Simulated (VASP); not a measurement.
**PtSeS: single point with PBE+D3(BJ)**

The system is PtSeS, a slab with vacuum.

```
Pt S Se
1.0
     3.47734    0.00000    0.00000
    -1.73867    3.01146    0.00000
     0.00000    0.00000   32.00000
Pt S Se
1 1 1
Direct
  0.00000 0.00000 0.50319
  0.33333 0.66667 0.54461
  0.33333 0.66667 0.45220
```

The cell was built by a generator and needn't be a form met in nature.

```yaml
Program: VASP 6.6.1
Task: single point
Functional: PBE
Dispersion: D3(BJ)
Potentials_or_basis: VASP PAW PBE potentials, release 64 (Pt, S, Se)
Cutoff: 520 eV
k_mesh: 15 × 15 × 1
Occupations: gaussian, width 0.1 eV
Spin: no spin polarisation
Dipole_correction: yes
Further_INCAR_settings: ALGO = Fast; EDIFF = 1e-06; NBANDS = 18
```

```
Largest force                   : 0.035 eV/Å
Band gap on the k mesh          : none (metal or under the smearing width)
Dispersion energy per atom      : -0.300 eV
Work function of the upper face : 5.03 eV
Work function of the lower face : 4.71 eV
```

Forces on the atoms (eV/Å):
```
Pt   0.000  0.000  0.031
S    0.000  0.000 -0.035
Se   0.000  0.000  0.004
```

Levels at points of the mesh, in eV from the Fermi level:
```tsv
k point	band 7	band 8	band 9	band 10	band 11	band 12	band 13	band 14	band 15	band 16
(0.00, 0.00, 0.00)	-4.39	-2.99	-1.69	0.49	0.49	0.82	0.82	3.00	4.29	4.61
```

It took 2.5 min on 1 thread of AMD EPYC 9R45 96-Core Processor (Zen 5), on a shared host, peak memory 0.55 GiB.

The run has no spin-orbit coupling, so splittings on Pt are missing.
